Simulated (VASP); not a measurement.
Input of a VASP 6.6.1 run:

INCAR

```
PREC = Accurate
ENCUT = 680
EDIFF = 1E-6
ISMEAR = -1
SIGMA = 0.05
LREAL = False
LASPH = True
NELM = 100
ALGO = Normal
ISIF = 3
LWAVE = False
LCHARG = False
GGA = PE
IBRION = 2
NSW = 60
EDIFFG = -0.01
```

The input KPOINTS:

```
Automatic mesh
0
Gamma
  9 9 9
```

POSCAR

```
GaF
1.0
    0.0000000000      2.5769602800      2.5769602800
    2.5769602800      0.0000000000      2.5769602800
    2.5769602800      2.5769602800      0.0000000000
Ga F
1 1
Direct
    0.2500000000      0.2500000000      0.2500000000
    0.0000000000      0.0000000000      0.0000000000
```

Potentials or basis: VASP PAW PBE potentials, release 64 (Ga_d_GW, F_GW).

Command:

```bash
$ cat potpaw_PBE.64/Ga_d_GW/POTCAR potpaw_PBE.64/F_GW/POTCAR > POTCAR
$ mpirun -np 1 vasp_std > vasp.out
```

(1) Estimate the relaxed cell.

(2) Estimate the relaxed volume.

Results:

(1) a = 3.987 Å, b = 3.987 Å, c = 3.987 Å, α = 60.00°, β = 60.00°, γ = 60.00°.

(2) 22.41 Å³/atom.

Caveat: the volume moved by over 15 % at a fixed basis, so the end points are rough.

Run time: the PBE cell relaxation behind this (2 atoms in its input) took 25 s on one MPI rank of Intel Xeon 6975P-C (Granite Rapids). The host was shared with other jobs, which can slow a run.
